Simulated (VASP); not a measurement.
Level of theory: HSE06 screened hybrid, VASP's PBE PAW potentials (set 64) (plane waves; VASP).

The input files of a VASP run:

### POSCAR
```
PtSe2
3.6347860
  1.0000000000   0.0000000000   0.0000000000
 -0.5000000000   0.8660254001   0.0000000000
  0.0000000000   0.0000000000   1.5656668646
Pt Se
1 2
Cartesian
  0.0000000000   0.0000000000   0.0000000000
  0.5000005000   0.2886748447   1.2127812100
 -0.0000005000   0.5773505554   0.3528856546
```

### KPOINTS
```
kpoints
0
gamma
  5 5 3
```

**INCAR**
```
SYSTEM = PtSe2
PREC = Accurate
ENCUT = 300
EDIFF = 1E-6
NELM = 100
ALGO = Normal
LREAL = .FALSE.
LASPH = .TRUE.
ISMEAR = 0
SIGMA = 0.01
GGA = PE
HFSCREEN = 0.2
AEXX = 0.25
LHFCALC = .TRUE.
PRECFOCK = Fast
ISYM = 3
LMAXMIX = 6
LWAVE = .FALSE.
LCHARG = .FALSE.
ISIF = 2
```

POTCAR, in this order: Pt Se (PBE.64 set). Program: vasp_std.

The run wrote:

**OSZICAR**
```
       N       E                     dE             d eps       ncg     rms          rms(c)
DAV:   1    -0.338507642933E+04   -0.33851E+04   -0.77281E+03   384   0.804E+02
DAV:   2    -0.347542860337E+04   -0.90352E+02   -0.89077E+02   479   0.195E+02
DAV:   3    -0.347822155421E+04   -0.27930E+01   -0.27867E+01   437   0.362E+01
DAV:   4    -0.347824064562E+04   -0.19091E-01   -0.19089E-01   451   0.325E+00
DAV:   5    -0.176850808084E+02    0.34606E+04   -0.15791E+01   381   0.395E+01    0.144E+01
DAV:   6    -0.173088704541E+02    0.37621E+00   -0.80758E-01   409   0.112E+01    0.900E+00
DAV:   7    -0.172953149074E+02    0.13556E-01   -0.35817E-01   437   0.541E+00    0.525E+00
DAV:   8    -0.172571293512E+02    0.38186E-01   -0.44916E-02   409   0.242E+00    0.290E+00
DAV:   9    -0.172501038829E+02    0.70255E-02   -0.19536E-02   437   0.109E+00    0.165E+00
DAV:  10    -0.172472253921E+02    0.28785E-02   -0.33966E-03   437   0.629E-01    0.962E-01
DAV:  11    -0.172464371842E+02    0.78821E-03   -0.84474E-04   444   0.274E-01    0.565E-01
DAV:  12    -0.172461621423E+02    0.27504E-03   -0.17094E-04   444   0.108E-01    0.323E-01
DAV:  13    -0.172460884249E+02    0.73717E-04   -0.66413E-05   437   0.599E-02    0.186E-01
DAV:  14    -0.172460707875E+02    0.17637E-04   -0.13988E-05   423   0.310E-02    0.109E-01
DAV:  15    -0.172460682747E+02    0.25128E-05   -0.52151E-06   437   0.178E-02    0.637E-02
DAV:  16    -0.172460692132E+02   -0.93854E-06   -0.19577E-06   328   0.102E-02
   1 F= -.17246069E+02 E0= -.17246069E+02  d E =-.537899E-23
```

### OUTCAR
```
------------------------ aborting loop because EDIFF is reached ----------------------------------------
  FORCE on cell =-STRESS in cart. coord.  units (eV):
  Direction    XX          YY          ZZ          XY          YZ          ZX
  --------------------------------------------------------------------------------------
  Total        3.0650558      3.0650558      1.8968483      0.0000000      0.0000000      0.0000000
  in kB       75.4192908     75.4192902     46.6741759      0.0000000      0.0000000      0.0000000
  external PRESSURE =      65.8375856 kB  Pullay stress =       0.0000000 kB
  volume of cell :       65.11
      direct lattice vectors                 reciprocal lattice vectors
     3.634786000  0.000000000  0.000000000     0.275119361  0.158840238  0.000000000
    -1.817393000  3.147817000  0.000000000     0.000000000  0.317680475  0.000000000
     0.000000000  0.000000000  5.690864000     0.000000000  0.000000000  0.175720242
 POSITION                                       TOTAL-FORCE (eV/Angst)
 -----------------------------------------------------------------------------------
      0.00000      0.00000      0.00000         0.000000      0.000000     -0.000000
      1.81739      1.04927      4.40820         0.000000     -0.000000     -0.639521
     -0.00000      2.09855      1.28266        -0.000000      0.000000      0.639521
 -----------------------------------------------------------------------------------
    total drift:                               -0.000019     -0.000016      0.000010
  FREE ENERGIE OF THE ION-ELECTRON SYSTEM (eV)
  ---------------------------------------------------
  free  energy   TOTEN  =       -17.2460692132 eV

  energy  without entropy=      -17.2460692132  energy(sigma->0) =      -17.24606921

  exchange ACFDT corr.  =         0.00000000  see jH, gK, PRB 81, 115126
```
(Selected blocks of OUTCAR.)

### OUTCAR
```
 val. band max:        4.9932868282   @ k =   0.0000   0.0000   0.0000

 cond. band min:       6.2957004485   @ k =   0.0000   0.2000   0.3333


 Fermi energy:         5.0596830019

 k-point     1 :       0.0000    0.0000    0.0000
  band No.  band energies     occupation
      1     -11.8396      2.00000
      2      -9.1753      2.00000
      3      -2.5891      2.00000
      4      -2.0061      2.00000
      5      -2.0061      2.00000
      6       0.2839      2.00000
      7       0.2839      2.00000
      8       2.0614      2.00000
      9       4.3259      2.00000
     10       4.3259      2.00000
     11       4.9933      2.00000
     12       8.0199      0.00000
     13       8.0199      0.00000
     14      10.3725      0.00000
     15      10.6043      0.00000

 k-point     2 :       0.2000    0.0000    0.0000
  band No.  band energies     occupation
      1     -11.3221      2.00000
      2      -9.2889      2.00000
      3      -2.1207      2.00000
      4      -1.8391      2.00000
      5      -1.6909      2.00000
      6      -0.3174      2.00000
      7       0.0488      2.00000
      8       1.4246      2.00000
      9       3.2293      2.00000
     10       3.9166      2.00000
     11       4.6096      2.00000
     12       6.8614      0.00000
     13       7.8358      0.00000
     14      11.4165      0.00000
     15      12.5632      0.00000

 k-point     3 :       0.4000    0.0000    0.0000
  band No.  band energies     occupation
      1     -10.1930      2.00000
      2      -9.5294      2.00000
      3      -2.7528      2.00000
      4      -1.3933      2.00000
      5      -1.0392      2.00000
      6      -0.4477      2.00000
      7       0.4608      2.00000
      8       1.1707      2.00000
      9       1.7385      2.00000
     10       2.4248      2.00000
     11       2.6460      2.00000
     12       7.1155      0.00000
     13       8.1689      0.00000
     14      10.6584      0.00000
     15      12.0233      0.00000
...
```

At this cut-off the stress carries a Pulay error, which pulls relaxed volumes low.  Unless said otherwise, spin-orbit coupling is left out, though it shifts the bands of the heavy elements here.

The structure comes from a computed database's PtSe2 entry; how it stands against other phases isn't given here. The cell was not relaxed at this level: it is narrower in the plane than real bulk PtSe2, and its layers lie further apart. The band edges are read off the coarse 5×5×3 mesh only. The gap between them therefore belongs to this cell and mesh, not to the real bulk crystal, which is a semimetal. The run is one of a series of settings (AEXX = 0.25, HFSCREEN = 0.2, ISYM = 3, LHFCALC = .TRUE., PRECFOCK = Fast, KPOINTS 5×5×3 Γ-centred mesh against the base run), some of them coarse on purpose.
